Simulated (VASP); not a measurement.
# ScPt (Pm-3m) in VASP: single point with r2SCAN

Aim: the single point of ScPt with r2SCAN.

All numbers are computed with VASP 6.6.1; they aren't measurements. Logs are shortened: lines on timing, memory, paths and dates and some standing lists are left out, and cuts for length are marked.

## (1) The cell of the first run

The structure is cubic, space group Pm-3m (No. 221). The conventional cell has a = 3.287 Å, b = 3.287 Å, c = 3.287 Å, α = 90.00°, β = 90.00°, γ = 90.00°. Within 3.8 Å of Sc (site symmetry m-3m) lie 8 Pt at 2.85 Å and 6 Sc at 3.29 Å. Pt (site symmetry m-3m) has 8 Sc at 2.85 Å and 6 Pt at 3.29 Å within 3.8 Å.

## (2) Single point, r2SCAN

The input, POSCAR:

```
ScPt
1.0
    3.2873880000      0.0000000000      0.0000000000
    0.0000000000      3.2873880000      0.0000000000
    0.0000000000      0.0000000000      3.2873880000
Sc Pt
1 1
Direct
    0.5000000000      0.5000000000      0.5000000000
    0.0000000000      0.0000000000      0.0000000000
```

The input, INCAR.step1:

```
ALGO     = Normal         # electronic algorithm
EDIFF    = 1E-5           # SCF threshold, eV
ENCUT    = 550            # plane-wave cutoff, eV
GGA      = PE             # functional
GGA_COMPAT= False        
ISMEAR   = 0              # smearing method
LASPH    = True           # aspherical terms in the spheres
LCHARG   = False          # write CHGCAR
LREAL    = False          # projectors in reciprocal space
LWAVE    = True           # write WAVECAR
NBANDS   = 18             # bands
NELM     = 120            # most SCF steps
PREC     = Accurate       # precision mode
SIGMA    = 0.1575         # smearing width, eV
```

The input, INCAR.step2:

```
ALGO     = Normal         # electronic algorithm
EDIFF    = 1E-6           # SCF threshold, eV
ENCUT    = 550            # plane-wave cutoff, eV
GGA_COMPAT= False        
ISIF     = 2              # what is computed and relaxed
ISMEAR   = 0              # smearing method
ISTART   = 1            
LASPH    = True           # aspherical terms in the spheres
LCHARG   = False          # write CHGCAR
LMIXTAU  = True         
LREAL    = False          # projectors in reciprocal space
LWAVE    = False          # write WAVECAR
METAGGA  = R2SCAN         # meta-GGA
NBANDS   = 18             # bands
NELM     = 120            # most SCF steps
PREC     = Accurate       # precision mode
SIGMA    = 0.1575         # smearing width, eV
```

The input, KPOINTS:

```
k-points
0
Gamma
  10 10 10
```

Potentials or basis: VASP PAW PBE potentials, release 64 (Sc_sv, Pt).

On the command line:

```
> cat potpaw_PBE.64/Sc_sv/POTCAR potpaw_PBE.64/Pt/POTCAR > POTCAR
> cp INCAR.step1 INCAR
> mpirun -np 1 vasp_std > vasp.out
> cp INCAR.step2 INCAR
> mpirun -np 1 vasp_std > vasp.out
```

OUTCAR:

```text
EDIFF = 1E-6
   ENCUT = 550
   ISIF = 2
   ISMEAR = 0
   ISTART = 1
   LASPH = True
   LREAL = False
   METAGGA = R2SCAN
   NELM = 120
   PREC = Accurate

 ion  position               nearest neighbor table
   1  0.500  0.500  0.500-   2 2.85   2 2.85   2 2.85   2 2.85   2 2.85   2 2.85   2 2.85   2 2.85

   2  0.000  0.000  0.000-   1 2.85   1 2.85   1 2.85   1 2.85   1 2.85   1 2.85   1 2.85   1 2.85

  LATTYP: Found a simple cubic cell.
 ALAT       =     3.2873880000

  Lattice vectors:

 A1 = (   3.2873880000,   0.0000000000,   0.0000000000)
 A2 = (   0.0000000000,   3.2873880000,   0.0000000000)
 A3 = (   0.0000000000,   0.0000000000,   3.2873880000)

Analysis of symmetry for initial positions (statically):
=====================================================================
 Subroutine PRICEL returns:
 Original cell was already a primitive cell.

 Routine SETGRP: Setting up the symmetry group for a
 simple cubic supercell.

 Subroutine GETGRP returns: Found 48 space group operations
 (whereof 48 operations were pure point group operations)
 out of a pool of 48 trial point group operations.

The static configuration has the point symmetry O_h .

Analysis of symmetry for dynamics (positions and initial velocities):
=====================================================================
 Subroutine PRICEL returns:
 Original cell was already a primitive cell.

 Routine SETGRP: Setting up the symmetry group for a
 simple cubic supercell.

 Subroutine GETGRP returns: Found 48 space group operations
 (whereof 48 operations were pure point group operations)
 out of a pool of 48 trial point group operations.

The dynamic configuration has the point symmetry O_h .

 Subroutine INISYM returns: Found 48 space group operations
 (whereof 48 operations are pure point group operations),
 and found     1 'primitive' translations

----------------------------------------------------------------------------------------

                                     Primitive cell

  volume of cell :      35.5265

  direct lattice vectors                    reciprocal lattice vectors
     3.287388000  0.000000000  0.000000000     0.304192873  0.000000000  0.000000000
     0.000000000  3.287388000  0.000000000     0.000000000  0.304192873  0.000000000
     0.000000000  0.000000000  3.287388000     0.000000000  0.000000000  0.304192873

  length of vectors
     3.287388000  3.287388000  3.287388000     0.304192873  0.304192873  0.304192873

  position of ions in fractional coordinates (direct lattice)
     0.500000000  0.500000000  0.500000000
     0.000000000  0.000000000  0.000000000

  ion indices of the primitive-cell ions
   primitive index   ion index
                 1           1
                 2           2

----------------------------------------------------------------------------------------

 KPOINTS: k-points

Automatic generation of k-mesh.
 Grid dimensions read from file:
 generate k-points for:   10   10   10

 Generating k-lattice:

  Cartesian coordinates                     Fractional coordinates (reciprocal lattice)
     0.030419287  0.000000000  0.000000000     0.100000000  0.000000000  0.000000000
     0.000000000  0.030419287  0.000000000     0.000000000  0.100000000  0.000000000
     0.000000000  0.000000000  0.030419287     0.000000000  0.000000000  0.100000000

  Length of vectors
     0.030419287  0.030419287  0.030419287

  Shift w.r.t. Gamma in fractional coordinates (k-lattice)
     0.000000000  0.000000000  0.000000000

 Subroutine IBZKPT returns following result:
 ===========================================

 Found     56 irreducible k-points:

 Following reciprocal coordinates:
            Coordinates               Weight
  0.000000  0.000000  0.000000      1.000000
  0.100000  0.000000  0.000000      6.000000
  0.200000  0.000000  0.000000      6.000000
  0.300000  0.000000  0.000000      6.000000
  0.400000  0.000000  0.000000      6.000000
  0.500000  0.000000  0.000000      3.000000
[... 16 lines left out ...]
  0.200000  0.100000  0.100000     24.000000
  0.300000  0.100000  0.100000     24.000000
 [... further k-points ...]
   k-points           NKPTS =     56   k-points in BZ     NKDIM =     56   number of bands    NBANDS=     18
   number of dos      NEDOS =    301   number of ions     NIONS =      2
   total plane-waves  NPLWV =  21952
   dimension x,y,z NGX =    28 NGY =   28 NGZ =   28
   dimension x,y,z NGXF=    56 NGYF=   56 NGZF=   56
   ions per type =               1   1
   NGX,Y,Z   is equivalent  to a cutoff of  14.16, 14.16, 14.16 a.u.
   NGXF,Y,Z  is equivalent  to a cutoff of  28.32, 28.32, 28.32 a.u.
 SYSTEM =  unknown system
   PREC   = accura    normal or accurate (medium, high low for compatibility)
   ISTART =      1    job   : 0-new  1-cont  2-samecut
   ICHARG =      0    charge: 1-file 2-atom 10-const
   ISPIN  =      1    spin polarized calculation?
   LNONCOLLINEAR =      F non collinear calculations
   LSORBIT =      F    spin-orbit coupling
   LASPH  =      T    aspherical Exc in radial PAW
   ENCUT  =  550.0 eV  40.42 Ry    6.36 a.u.   6.29  6.29  6.29*2*pi/ulx,y,z
   NELM   =    120;   NELMIN=  2; NELMDL=  0     # of ELM steps
   EDIFF  = 0.1E-05   stopping-criterion for ELM
   LREAL  =      F    real-space projection
   EDIFFG = 0.1E-04   stopping-criterion for IOM
   NSW    =      0    number of steps for IOM
   IBRION =     -1    ionic relax: 0-MD 1-quasi-New 2-CG
   NFREE  =      0    steps in history (QN), initial steepest desc. (CG)
   ISIF   =      2    stress and relaxation
   ISYM   =      2    0-nonsym 1-usesym 2-fastsym
   POTIM  = 0.5000    time-step for ionic-motion
   TEBEG  =    0.0;   TEEND  =   0.0 temperature during run
   PSTRESS=    0.0 pullay stress
   NELECT =      21.0000    total number of electrons
   NUPDOWN=      -1.0000    fix difference up-down
   EMIN   =  10.00;   EMAX   =-10.00  energy-range for DOS
   EFERMI =   0.00;   METHOD = LEGACY
   ISMEAR =     0;   SIGMA  =   0.16  broadening in eV -4-tet -1-fermi 0-gaus
   EFERMI_NEDOS =   21; number of points for ismear=-14 and -15
   IALGO  =     38    algorithm
   IMIX   =      4    mixing-type and parameters
     AMIX     =   0.40;   BMIX     =  1.00
     AMIX_MAG =   1.60;   BMIX_MAG =  1.00
  volume/ion in A,a.u.               =      17.76       119.87
  Fermi-wavevector in a.u.,A,eV,Ry     =   1.373927  2.596345 25.683380  1.887675
  Thomas-Fermi vector in A             =   2.499400
   LORBIT       =      0    0 simple, 1 ext, 2 COOP (PROOUT), +10 PAW based schemes
   METAGGA = R2SCAN    functional components
   LHFCALC =     F    Hartree Fock is set to
   AEXX    =    0.0000 exact exchange contribution
   IVDW    =     0    specifies the selected vdW correction
   LEPSILON=     F    determine dielectric tensor
   LRPA    =     F    only Hartree local field effects (RPA)
 non-spin polarized calculation
 Gauss-broadening in eV      SIGMA  =   0.16
  energy-cutoff  :      550.00
  volume of cell :       35.53
 maximum number of plane-waves:      1064
 NGX is ok and might be reduce to    28
   NGX = 13   NGY = 13   NGZ = 13

 number of electron      21.0000002 magnetization

 Free energy of the ion-electron system (eV)
  ---------------------------------------------------
  ext. energy  EPLUGINS =         0.00000000
  ---------------------------------------------------
  free energy    TOTEN  =       -65.49109321 eV

  energy without entropy =      -65.47160254  energy(sigma->0) =      -65.48134788

 E-fermi :   7.8861     XC(G=0): -12.8226

 val. band max:        7.8815648153   @ k =   0.5000   0.4000   0.3000
 cond. band min:       7.9380488019   @ k =   0.4000   0.2000   0.2000
 fundamental gap:      0.0564839865
 Fermi energy:         7.8861182075

 k-point     1 :       0.0000    0.0000    0.0000
  band No.  band energies     occupation
      1     -44.2191      2.00000
      2     -21.7761      2.00000
      3     -21.7761      2.00000
      4     -21.7761      2.00000
      5      -0.6103      2.00000
      6       2.4659      2.00000
[... 10 lines left out ...]
     17      15.3646      0.00000
     18      15.3646      0.00000

 k-point     2 :       0.1000    0.0000    0.0000
  band No.  band energies     occupation
      1     -44.2171      2.00000
      2     -21.7981      2.00000
      3     -21.7750      2.00000
      4     -21.7750      2.00000
      5      -0.4229      2.00000
      6       2.5313      2.00000
[... 10 lines left out ...]
     17      15.9673      0.00000
     18      15.9673      0.00000

 k-point     3 :       0.2000    0.0000    0.0000
  band No.  band energies     occupation
      1     -44.2120      2.00000
      2     -21.8552      2.00000
      3     -21.7720      2.00000
      4     -21.7720      2.00000
      5       0.1092      2.00000
      6       2.7135      2.00000
[... 10 lines left out ...]
     17      17.3632      0.00000
     18      17.3632      0.00000

 k-point     4 :       0.3000    0.0000    0.0000
  band No.  band energies     occupation
      1     -44.2056      2.00000
      2     -21.9251      2.00000
      3     -21.7683      2.00000
      4     -21.7683      2.00000
      5       0.8761      2.00000
      6       2.9663      2.00000
[... 10 lines left out ...]
     17      19.1073      0.00000
     18      19.1073      0.00000

 k-point     5 :       0.4000    0.0000    0.0000
  band No.  band energies     occupation
      1     -44.2004      2.00000
      2     -21.9809      2.00000
      3     -21.7654      2.00000
      4     -21.7654      2.00000
      5       1.6193      2.00000
      6       3.2011      2.00000
[... 10 lines left out ...]
     17      20.9296      0.00000
     18      20.9296      0.00000

 k-point     6 :       0.5000    0.0000    0.0000
  band No.  band energies     occupation
      1     -44.1984      2.00000
      2     -22.0021      2.00000
      3     -21.7642      2.00000
      4     -21.7642      2.00000
      5       1.9366      2.00000
      6       3.3004      2.00000
[... 307 lines left out ...]
 k-point    21 :       0.5000    0.5000    0.0000
  band No.  band energies     occupation
      1     -44.1814      2.00000
      2     -21.9562      2.00000
      3     -21.9562      2.00000
      4     -21.7402      2.00000
      5       2.0912      2.00000
      6       2.3768      2.00000
[... 10 lines left out ...]
     17      14.5989      0.00000
     18      17.3618      0.00000

 k-point    22 :       0.1000    0.1000    0.1000
  band No.  band energies     occupation
      1     -44.2133      2.00000
      2     -21.8003      2.00000
      3     -21.7926      2.00000
      4     -21.7926      2.00000
      5      -0.0603      2.00000
      6       2.7330      2.00000
[... 10 lines left out ...]
     17      15.5890      0.00000
     18      15.6933      0.00000

 k-point    23 :       0.2000    0.1000    0.1000
  band No.  band energies     occupation
      1     -44.2083      2.00000
      2     -21.8513      2.00000
      3     -21.7921      2.00000
      4     -21.7895      2.00000
      5       0.4461      2.00000
      6       2.8930      2.00000
[... 10 lines left out ...]
     17      16.5561      0.00000
     18      16.8911      0.00000

 k-point    24 :       0.3000    0.1000    0.1000
  band No.  band energies     occupation
      1     -44.2021      2.00000
      2     -21.9189      2.00000
      3     -21.7863      2.00000
      4     -21.7858      2.00000
      5       1.1639      2.00000
      6       3.1137      2.00000
[... 10 lines left out ...]
     17      17.7353      0.00000
     18      18.4473      0.00000

 [... further k-points ...]

------------------------ aborting loop because EDIFF is reached ----------------------------------------

  FORCE on cell =-STRESS in cart. coord.  units (eV):
  Direction    XX          YY          ZZ          XY          YZ          ZX
  --------------------------------------------------------------------------------------
  -------------------------------------------------------------------------------------
  Total        0.1054384      0.1054384      0.1054384      0.0000000     -0.0000000      0.0000000
  in kB        4.7550671      4.7550671      4.7550671      0.0000000     -0.0000000      0.0000000
  external PRESSURE =       4.7550671 kB  Pullay stress =       0.0000000 kB

 VOLUME and BASIS-vectors are now :
 -----------------------------------------------------------------------------
  energy-cutoff  :      550.00
  volume of cell :       35.53
      direct lattice vectors                 reciprocal lattice vectors
     3.287388000  0.000000000  0.000000000     0.304192873  0.000000000  0.000000000
     0.000000000  3.287388000  0.000000000     0.000000000  0.304192873  0.000000000
     0.000000000  0.000000000  3.287388000     0.000000000  0.000000000  0.304192873

 POSITION                                       TOTAL-FORCE (eV/Angst)
 -----------------------------------------------------------------------------------
      1.64369      1.64369      1.64369         0.000000      0.000000      0.000000
      0.00000      0.00000      0.00000         0.000000      0.000000      0.000000
 -----------------------------------------------------------------------------------
    total drift:                                0.000000      0.000000      0.000000

  FREE ENERGIE OF THE ION-ELECTRON SYSTEM (eV)
  ---------------------------------------------------
  free  energy   TOTEN  =       -65.4910932121 eV

  energy  without entropy=      -65.4716025428  energy(sigma->0) =      -65.48134788
```

Run time: 2.8 min. Hardware: 1 thread of Intel Xeon 8481C, shared host; peak memory 0.2 GiB.

What came out:

* Free energy: -65.4911 eV
* Pressure: 0.5 GPa
* Band gap on the k mesh: zero (an odd number of electrons rules out a gap without spin polarisation)

Levels at points of the mesh, in eV from the Fermi level:
| k point | band 6 | band 7 | band 8 | band 9 | band 10 | band 11 | band 12 | band 13 | band 14 | band 15 |
| --- | --- | --- | --- | --- | --- | --- | --- | --- | --- | --- |
| (0.00, 0.00, 0.00) | -5.42 | -5.42 | -3.00 | -3.00 | -3.00 | 1.63 | 1.63 | 3.55 | 3.55 | 3.55 |
| (0.50, 0.00, 0.00) | -4.59 | -3.43 | -3.43 | -3.43 | -2.61 | -1.01 | 0.08 | 1.27 | 1.27 | 2.82 |
| (0.50, 0.50, 0.00) | -5.51 | -4.07 | -4.07 | -1.70 | -0.87 | 0.17 | 0.17 | 2.12 | 3.59 | 3.59 |
| (0.50, 0.50, 0.50) | -4.57 | -4.57 | -1.64 | -1.64 | -1.47 | -1.47 | -1.47 | 3.07 | 3.83 | 3.83 |

Caveat: the PAW data sets were made with another functional, which shifts forces and pressure a little; spin-orbit coupling is left out, which moves the levels of the heavy elements.

The gap in the log of VASP goes by the Fermi energy; the results here count the filled bands.